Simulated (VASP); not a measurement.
Input:

```
CELL_PARAMETERS angstrom
      1.54558    -2.67701    -0.00773
      1.54558     2.67701    -0.00773
     -0.02538     0.00000     5.07586
ATOMIC_POSITIONS crystal
  Si 0.66667 0.33333 0.49958
  Si 0.33333 0.66667 0.99958
  C  0.66667 0.33333 0.87542
  C  0.33333 0.66667 0.37542
```

All values below come from PBE GGA, VASP's PBE PAW potentials (set 64) (plane waves; VASP). Run with 600 eV cut-off, 8×8×4 Γ-centred mesh, Gaussian smearing of 0.050 eV, potentials Si C.

Q: Estimate the energy per atom (σ→0).

A: 
| Item | Value |
|---|---|
| energy per atom (σ→0) | -7.528 eV/atom |

Total energies compare only between runs with the same potentials, cut-off and functional.

The compound is SiC in the wurtzite structure, the rare 2H polytype. This cell was strained or had an atom moved on purpose.
